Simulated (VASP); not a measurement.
OSZICAR of a VASP run on VN (rock salt):

**OSZICAR**
```
       N       E                     dE             d eps       ncg     rms          rms(c)
DAV:   1     0.146562018312E+03    0.14656E+03   -0.10115E+04  2712   0.157E+03
DAV:   2    -0.172423087195E+02   -0.16380E+03   -0.15885E+03  2950   0.425E+02
DAV:   3    -0.245189248266E+02   -0.72766E+01   -0.71766E+01  2931   0.924E+01
DAV:   4    -0.246232158361E+02   -0.10429E+00   -0.10406E+00  3129   0.107E+01
DAV:   5    -0.246245209108E+02   -0.13051E-02   -0.13048E-02  2958   0.106E+00    0.312E+01
DAV:   6    -0.203740990065E+02    0.42504E+01   -0.31906E+01  3408   0.734E+01    0.964E+00
DAV:   7    -0.194325259979E+02    0.94157E+00   -0.79412E+00  3132   0.364E+01    0.102E+01
DAV:   8    -0.193179903848E+02    0.11454E+00   -0.84122E-01  2921   0.140E+01    0.143E+00
DAV:   9    -0.192907125844E+02    0.27278E-01   -0.75142E-02  3072   0.418E+00    0.311E-01
DAV:  10    -0.192902072079E+02    0.50538E-03   -0.53651E-03  2837   0.918E-01    0.305E-01
DAV:  11    -0.192899910097E+02    0.21620E-03   -0.12179E-03  2759   0.479E-01    0.103E-01
DAV:  12    -0.192899991219E+02   -0.81122E-05   -0.29477E-04  2744   0.229E-01    0.849E-02
DAV:  13    -0.192899809699E+02    0.18152E-04   -0.63961E-05  2744   0.106E-01    0.689E-03
DAV:  14    -0.192899809407E+02    0.29168E-07   -0.69844E-07  1717   0.112E-02
   1 F= -.19976338E+02 E0= -.19976409E+02  d E =-.199763E+02
       N       E                     dE             d eps       ncg     rms          rms(c)
DAV:   1    -0.192892599174E+02    0.72105E-03   -0.14776E-02  2709   0.195E+00    0.322E-01
DAV:   2    -0.192888067450E+02    0.45317E-03   -0.31189E-03  2709   0.893E-01    0.103E-01
DAV:   3    -0.192886279730E+02    0.17877E-03   -0.57107E-04  3077   0.303E-01    0.481E-02
DAV:   4    -0.192886094273E+02    0.18546E-04   -0.97132E-05  2924   0.132E-01    0.201E-02
DAV:   5    -0.192886096597E+02   -0.23240E-06   -0.58883E-06  2699   0.295E-02
   2 F= -.19976323E+02 E0= -.19976394E+02  d E =0.158937E-04
       N       E                     dE             d eps       ncg     rms          rms(c)
DAV:   1    -0.192898172693E+02   -0.12078E-02   -0.65689E-03  2709   0.129E+00    0.213E-01
DAV:   2    -0.192896191296E+02    0.19814E-03   -0.13876E-03  2709   0.595E-01    0.692E-02
DAV:   3    -0.192895376982E+02    0.81431E-04   -0.25425E-04  3077   0.203E-01    0.318E-02
DAV:   4    -0.192895293480E+02    0.83502E-05   -0.42880E-05  2924   0.869E-02    0.133E-02
DAV:   5    -0.192895286102E+02    0.73772E-06   -0.26287E-06  2539   0.194E-02
   3 F= -.19976345E+02 E0= -.19976416E+02  d E =-.660908E-05
```

Which electronic solver shows in the log?

It is blocked Davidson (ALGO = Normal, or the opening steps of other solvers). The INCAR had ALGO = Normal.

How was spin treated?

Without spin polarisation: there is no mag entry.

Can the final energy be trusted as converged?

The calculation finished and met its thresholds. It stopped with EDIFF = 1E-6, NELM = 100, NSW = 60 and EDIFFG = -0.01 after 3 ionic steps (PBE GGA with D3 dispersion (zero damping), plane waves, VASP's PBE PAW potentials (set 64)).

The compound is VN in the rock salt structure, which distorts at low temperature. This run relaxes it. Symmetry was kept, so distortions that lower it aren't found. The start is the result of an earlier pass. The run is not spin-polarised, so no magnetic state was tried. VASP warned that the highest band is occupied, so more bands are needed.
